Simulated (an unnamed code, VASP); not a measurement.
# GeSe2 in two plane-wave programs, part 2 of 2

One calculation is typed for both programs; each brings its own data sets. How far apart do they land? The cell is taken from a series of runs on this material, whose earlier steps may have relaxed, scaled, displaced or heated it; both programs get it as it stands.

VASP 6.6.1 and the unnamed code.

So far: Set-up; VASP: zone-centre phonons, PBE.

## 3. The unnamed code: zone-centre phonons, PBE

Level of this step: the unnamed code beside VASP: Kohn-Sham DFT, plane waves, PBE (unnamed code).

The unnamed code runs on its PAW soft_1 files.

The same cell, functional, mesh and smearing now go to the unnamed code, which takes its cutoff from its data sets.

Input file input.yaml:

```yaml
crystal:
  lattice:
    - [3.7108395442, 0.0, 0.0]
    - [-1.8554197721, 3.0606488711, 0.0]
    - [0.0, 0.0, 30.46]
  atoms:
    - { symbol: Ge, position: [0.3332332865, 0.6664665731, 0.3282994091] }
    - { symbol: Se, position: [0.6667166901, 0.3334333802, 0.3832357434] }
    - { symbol: Se, position: [0.6667166901, 0.3334333802, 0.2733630747] }
  periodic: [true, true, false]
kpoints:
  mp_grid: { grid: [15, 15, 1] }
hamiltonian:
  xc: pbe
  pseudopotentials: { kind: paw, paw: { folder: soft_1 } }
scf:
  occupations: { method: methfessel_paxton, width: 0.2 }
output:
  eigenvalues: true
phonons:
  method: dfpt
```

The run is started by

```
$ dft run input.yaml --threads 4 --pin off --max-ram 16384MiB --backend cpu --events-out ev --progress --plain --runs-dir out
```

Numbers of over 12 decimals in the logs are rounded to 6 here.

What it wrote:

```text
Warning: crystal.symmetry: narrowed to the stabiliser of the run's FFT grids — unitary ops 4 → 2. A phonons.method: dfpt run fills in the rows of the dynamical matrix that it does not solve by its symmetry operations, which is exact only for operations that map its FFT grids onto themselves: filled in by any other, the frequencies could depend on the order in which like atoms are typed, or, by more than the grids' own error, on where the crystal sits among the grids' points. Excluded: 2 operations. The run can therefore solve more perturbations, solve them on more k-points, or both, and cost more. [rest of the remark cut]
Engine: dft, aarch64-unknown-linux-gnu
Pseudopotentials: kind: paw
Pseudopotential: Ge, paw, valence charge 14, recommended cutoff 420 eV (normal), soft_1/Ge.paw
Pseudopotential: Se, paw, valence charge 16, recommended cutoff 420 eV (normal), soft_1/Se.paw
Functional definition: PBE
  parameter kappa = 0.804
  parameter beta = 0.066725
  exchange = pbe_x(kappa = kappa, mu = beta*pi^2/3)
  correlation = pbe_c(beta = beta)
Crystal: 3 atoms, lattice volume = 345.952 Å³
Basis set: ecut = 420 eV, 6673 PW (Γ), exchange–correlation on 60×60×432 points (8 copies of the dense FFT grid, shifted against one another)
Bands: 28, of which v1, the nominal top of the filled ones, is band 23 counted from 1 (22 counted from 0)
Symmetry: 4 space group operations
k-points: 64 of 225 (irreducible under 2 space group operations, time reversal used)
Non-local potential: Ge, projectors of the file, l = 0: 2, l = 1: 2, l = 2: 3, l = 3: 1
Non-local potential: Se, projectors of the file, l = 0: 2, l = 1: 2, l = 2: 3, l = 3: 1
PAW form: soft (Blöchl's): semilocal exchange-correlation on the pseudo side does not see the compensation charge
PAW one-centre angular grid: Ge, 590 points (default); XC on 64 Gauss nodes
PAW one-centre angular grid: Se, 590 points (default); XC on 64 Gauss nodes
Initial density: superposition of atomic densities (neutral atoms: chi_scale 0, normalization atom)
Initial wavefunctions: pseudopotential atomic-orbital guess
Functional: x = pbe(κ = 0.804, μ = 0.219515), c = pbe(β = 0.066725)
iter 1 solved again at ethr=1.42e-3 eV; its pass at ethr=3.10e-3 eV (dr2=6.53e-1 eV) is discarded
SCF iter   1: F=—  HF=-15232.779296 eV  |F-HF|=—  |Δ(HF+E_count)|=         —  Δρ=1.29e-2  dr2=6.56e-1  ethr=1.42e-3  ⟨swp⟩=1.4  Hψ=12535  notcnv=0
preconditioner: auto → LDOS  [metal: Δε(μ)=0.052 eV  Ē_g=9.540 eV  σ=0.200 eV  W_gap=0.22  n_scr=18 (ndim 8)  ℏωp=8.0 eV  f_vac=0.764  D(μ)=1.66/eV (n_scr^D=8)  β→1.0]
SCF iter   2: F=—  HF=-15232.634960 eV  |F-HF|=—  |Δ(HF+E_count)|=   1.44e-1  S|Δr|=    0.00e0  Δρ=3.77e-3  dr2=4.35e-2  ethr=1.42e-3  ⟨swp⟩=3.1  Hψ=3291  notcnv=0
SCF iter   3: F=—  HF=-15232.629997 eV  |F-HF|=—  |Δ(HF+E_count)|=   4.96e-3  S|Δr|=    0.00e0  Δρ=1.18e-3  dr2=7.95e-3  ethr=9.45e-5  ⟨swp⟩=3.1  Hψ=4482  notcnv=0  defer=12
SCF iter   4: F=—  HF=-15232.625881 eV  |F-HF|=—  |Δ(HF+E_count)|=   4.12e-3  S|Δr|=    0.00e0  Δρ=3.10e-4  dr2=3.94e-4  ethr=1.73e-5  ⟨swp⟩=3.8  Hψ=4198  notcnv=0  defer=12
SCF iter   5: F=—  HF=-15232.625769 eV  |F-HF|=—  |Δ(HF+E_count)|=   1.12e-4  S|Δr|=    0.00e0  Δρ=7.60e-5  dr2=3.76e-5  ethr=8.58e-7  ⟨swp⟩=2.3  Hψ=2659  notcnv=0  defer=12
SCF iter   6: F=—  HF=-15232.625762 eV  |F-HF|=—  |Δ(HF+E_count)|=   7.23e-6  S|Δr|=    0.00e0  Δρ=2.50e-5  dr2=4.14e-6  ethr=8.17e-8  ⟨swp⟩=3.0  Hψ=2946  notcnv=0  defer=12
SCF iter   7: F=—  HF=-15232.625799 eV  |F-HF|=—  |Δ(HF+E_count)|=   3.76e-5  S|Δr|=    0.00e0  Δρ=7.13e-6  dr2=2.18e-7  ethr=9.00e-9  ⟨swp⟩=2.8  Hψ=2677  notcnv=0  defer=12
SCF iter   8: F=—  HF=-15232.625800 eV  |F-HF|=—  |Δ(HF+E_count)|=   3.26e-7  S|Δr|=    0.00e0  Δρ=1.83e-6  dr2=2.52e-8  ethr=4.74e-10  ⟨swp⟩=3.0  Hψ=3758  notcnv=0  defer=12
SCF iter   9: F=—  HF=-15232.625800 eV  |F-HF|=—  |Δ(HF+E_count)|=   7.60e-9  S|Δr|=    0.00e0  Δρ=5.26e-7  dr2=6.60e-10  ethr=5.49e-11  ⟨swp⟩=3.0  Hψ=3715  notcnv=0  defer=12
SCF iter  10: F=—  HF=-15232.625800 eV  |F-HF|=—  |Δ(HF+E_count)|=   6.49e-9  S|Δr|=    0.00e0  Δρ=1.01e-7  dr2=2.35e-11  ethr=1.43e-12  ⟨swp⟩=4.0  Hψ=4337  notcnv=0  defer=12
SCF iter  11: F=-15232.625800 eV  HF=-15232.625800 eV  |F-HF|=1.22e-10  |Δ(HF+E_count)|=  5.09e-10  S|Δr|=    0.00e0  Δρ=2.13e-8  dr2=1.54e-12  ethr=1.00e-12  ⟨swp⟩=12.6  Hψ=11238  notcnv=0
SCF 1 converged in 11 iterations: F = -15232.625800 eV  dr2 = 1.54e-12
  greatest PAW one-centre occupation: 1.000 electrons in one spin orbital (limit 2), on the Se atom at site 1 (counted from 0), in its partial waves of l = 2
DFPT response loops at Γ: preconditioner auto → none (partly filled bands, converged f_vac=0.766); β = 0.50; Broyden in place of MSR1
SCF converged after 11 iterations
Stability not checked: this state was not tested for a lower state beside it, because cold or Methfessel-Paxton smearing, or corrected tetrahedra, fill the levels in a way that the test cannot read (fill_not_monotonic; see scf.lower_state_search)
Free energy (F): -15232.625800 eV
Harris-Foulkes:  -15232.625800 eV  (|F-HF|=1.22e-10)
Internal energy: -15232.634300 eV  (E = F + TS)
E sigma→0 (E₀):  -15232.627925 eV
Entropy (-TS):   0.008501 eV (2.834 meV/atom)
Fermi energy:    -5.734502 eV
--- Per-component energies (eV) ---
  E_band       = -1545.445753
  E_kinetic    = 310.097021
  E_local      = -107201.101317  (includes V_loc(G=0)·N_el)
  E_nonlocal   = -490.653112
  E_hartree    = 53373.571008
  E_xc         = -239.386688
  E_vxc        = -242.509900  (∫ρ·V_xc dr)
  E_paw        = -6273.762627  (= ΣΔE_a)
  E_vpaw       = -668.419713  (= ΣTr[D̂ρ^β])
  E_aug_tail   = -0.000722  (compensation charges beyond the density's cutoff)
  E_ewald      = 45288.602138
  E_smearing   = 0.008501  (= −TS)
  E_closure    = -0.000000  (closes the sum)
  Σ components = -15232.625800   (vs F -15232.625800, Δ=0.00e0)
--- Band table (eV; the first three rows and the last of 64) ---
  k-point 0: bands = [... 19 lower, -6.4448, -6.2142, -5.4001, -5.3469, -5.1838, -2.1997, -1.8930 (-1.8930°), -1.7171, ... 1 higher]
  k-point 1: bands = [... 19 lower, -6.8247, -6.5684, -5.5326, -5.4615, -4.9204, -2.0713, -1.9233 (-1.9233°), -1.6084, ... 1 higher]
  k-point 2: bands = [... 19 lower, -7.5659, -6.8771, -6.2535, -5.6266, -4.6162, -2.2305, -1.7763, -1.1092, ... 1 higher]
  k-point 63: bands = [... 19 lower, -9.3841, -9.1852, -7.3231, -6.2136, -5.0646, -2.6222, -0.8200, -0.4096, ... 1 higher]
  ° read free of the cell's end (the report's vacuum.weakly_bound_levels)
--- Phonons (Γ-DFPT): 9 representative perturbations + reference, on 64 of 225 k-points (Σ response iterations 32) ---
  ASR residual: 6.680e-5 → 0.000e0 eV/Å²; symmetrization residual: 8.291e-6 eV/Å²
  The last average, over the group as it would stand without the narrowing to the FFT grids, took up to 7.391e-5 eV/Å² of the zone centre's force constants
  ASR residual per site (eV/Å²): 5.74e-5 5.23e-5 6.68e-5
  Γ frequencies (cm⁻¹): -105.95 -102.41 0.00 0.00 0.00 108.94 126.18 169.60 185.33
  non-analytic LO–TO correction: not included (Born effective charges unavailable; polar crystals: no LO–TO splitting at Γ)
```

Run time: 3 min. Hardware: 4 threads of Arm Neoverse V1, shared host; peak memory 2.3 GiB.

## 4. Side by side

Known differences besides the potentials themselves: the unnamed code cuts the interaction across the vacuum, VASP repeats the sheet without a dipole correction; the data sets hold 46 valence electrons in the unnamed code (on its PAW soft_1 files) and 26 in VASP; the cutoff is 420 eV in the unnamed code and 500 eV in VASP. Total energies have different zeros and are not compared.

Both answers:

| quantity | unnamed code | VASP | difference |
| --- | --- | --- | --- |
| optical mode 1 (imaginary, printed as negative) (cm⁻¹) | -106.0 | -106.0 | +0.1 |
| optical mode 2 (imaginary, printed as negative) (cm⁻¹) | -102.4 | -102.8 | +0.4 |
| optical mode 3 (cm⁻¹) | 108.9 | 109.9 | -0.87 % |
| optical mode 4 (cm⁻¹) | 126.2 | 126.3 | -0.09 % |
| optical mode 5 (cm⁻¹) | 169.6 | 169.7 | -0.06 % |
| optical mode 6 (cm⁻¹) | 185.3 | 185.7 | -0.20 % |

Modes are paired by rising frequency, not by their patterns, so a pair may set unlike modes beside each other; they are those without the splitting of longitudinal modes. Where the cell holds vacuum, a pressure given here is an average over it and none of the material.

## 5. Outcome

* r.m.s. difference of the optical zone-centre modes, each program's sorted by frequency (zone-centre phonons, PBE): 0.45 cm⁻¹
* difference in optical mode 3 (zone-centre phonons, PBE): -0.9 %

What this shows: The r.m.s. difference of the optical zone-centre modes, each program's sorted by frequency is 0.45 cm⁻¹ (zone-centre phonons, PBE). The data sets hold unlike numbers of valence electrons (46 in the unnamed code and 26 in VASP), so part of the differences may come from the potentials. Among the rows given in per cent, the largest difference of the zone-centre phonons, PBE pair is in optical mode 3, -0.9 %. How closely two codes agree says nothing of how well the functional describes the real material.

[Lines on the potential files, build, host, timing and source positions are cut from VASP's logs without a mark.]

[Logs are printed without paths, hosts, clocks, repeated set-up lines and the standing remarks that a program may print on its own settings, such as how far it seeks lower states.]

[Hosts, paths, dates, database ids (printed as entryN), source tags and the programs' standing remarks are cut or masked in the printed files.]

[VASP runs that did not converge can be left out without a line of their own.]
